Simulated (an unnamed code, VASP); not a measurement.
# PtC2O2: VASP beside the unnamed code

```
CELL_PARAMETERS angstrom
9.00000 0.00000 0.00000
0.00000 9.00000 0.00000
0.00000 0.00000 15.10000
ATOMIC_POSITIONS crystal
Pt 0.50000 0.50000 0.49993
C 0.50000 0.50000 0.62663
C 0.50000 0.50000 0.37322
O 0.50000 0.50000 0.70184
O 0.50000 0.50000 0.29801
```

Alike in both runs: task single point; functional PBE; k mesh 1 × 1 × 1; occupations gaussian, width 0.01 eV; no spin polarisation.

```csv
,VASP,unnamed code
version,VASP 6.6.1,unnamed code
potentials or method,"VASP PAW PBE potentials, release 64 (Pt, C, O), cutoff 520 eV","scalar-relativistic, plane waves, PAW"
valence electrons in the cell,30,38
```

```csv
,VASP,unnamed code,unnamed code less VASP
gap on the k mesh at the Fermi level (eV),2.43,2.50,+0.069
rms of the force components (eV/Å),1.148,0.669,-0.4792
```

VASP's potentials hold 30 valence electrons a cell and the unnamed code's 38, so a difference there can come from the potentials and not from the codes. The unnamed code's warnings: structure snapped to symmetry.

Spin-orbit coupling is off throughout. Noted on VASP's run: the standard files for N, O and F lose accuracy on very short bonds.

Run times:

- unnamed code: 3.2 s of wall time on 2 threads of an Arm Neoverse V2, started by `dft run input.yaml --threads 2 --pin off --max-ram 5120MiB --backend cpu --events-out ev --progress --plain --runs-dir out`.

Each run was timed once on a shared host, so it is rough. A run may also have computed things that aren't shown. The unnamed code was a development build. These times show the scale of the cost.
